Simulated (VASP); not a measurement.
# black phosphorene: strain energy against biaxial strain, fitted and tested on a withheld row

System: black phosphorene, 4 P in the cell. From the study “Black phosphorene under biaxial strain”.

Method: monolayer under biaxial strain, PBE + D3(BJ); plane waves and PAW (VASP 6.6.1). Gaps are read on mesh and path and are too small at this level. The small cell can't ripple under compression.

Gaps on mesh and path; the strain energy is without spin-orbit coupling.

The table, with one value held back:

| biaxial strain (%) | strain energy (J/m²) |
| --- | --- |
| -4 | 0.1662 |
| -3 | ? |
| -2 | 0.0405 |
| -1 | 0.0105 |
| 0 | 0.0000 |
| 1 | 0.0076 |
| 2 | 0.0319 |
| 3 | 0.0715 |
| 4 | 0.1252 |

**Question.** Fit the rows given and predict the strain energy at biaxial strain = -3 %.

**Law.** The elastic energy of a sheet is quadratic in the strain, with a cubic term for the softening under tension; a small linear term takes up residual stress. In symbols, E = c1 ε + c2 ε² + c3 ε³, with strain energy in J/m².

**Fit.** Least squares on 7 rows gives c1 = -0.120374, c2 = 91.0008 and c3 = -245.473.

| biaxial strain (%) | ε | computed | fit | computed − fit |
| --- | --- | --- | --- | --- |
| -4 | -0.04 | 0.1662 | 0.16613 | 0.00007 |
| -2 | -0.02 | 0.0405 | 0.04077 | -0.00027 |
| -1 | -0.01 | 0.0105 | 0.01055 | -0.00005 |
| 1 | 0.01 | 0.0076 | 0.00765 | -0.00005 |
| 2 | 0.02 | 0.0319 | 0.03203 | -0.00013 |
| 3 | 0.03 | 0.0715 | 0.07166 | -0.00016 |
| 4 | 0.04 | 0.1252 | 0.12508 | 0.00012 |

The quadratic coefficient is 91 N/m.

**Prediction.** At biaxial strain = -3 %, ε = -0.03, so the law predicts 0.09214 J/m². The computed value is 0.0919 J/m², 0.00024 below the prediction (0.3 % of it). The row lies between fitted rows, so this is an interpolation. The miss is 1.7 times the rms residual of the fit, 0.00014.

Wall times in the study that this comes from, which may hold more runs than are used here (VASP, P, 4 atoms, k-mesh 7×9×1, cutoff 350 eV), all on 4 MPI ranks of Intel Xeon Platinum 8259CL at 2.50GHz (Skylake/Cascade Lake), shared host:

| run | level | runs | wall time |
| --- | --- | --- | --- |
| cell relaxation | PBE+D3(BJ) | 2 | 12 to 58 s each |
| SCF and bands | PBE+D3(BJ) | 1 | 28 s |
| relaxation of atoms | PBE+D3(BJ) | 9 | 11 to 39 s each |
| SCF and bands | PBE+D3(BJ), spin-orbit | 9 | 2 to 2.6 min each |

[Hosts, paths, dates, database ids (printed as entryN), source tags and the programs' standing remarks are cut or masked in the printed files.]

[Runs that stopped without an error message from VASP are left out.]

[In band tables of VASP the shares of atoms and orbitals are scaled to a sum of 1 inside the atoms' spheres.]
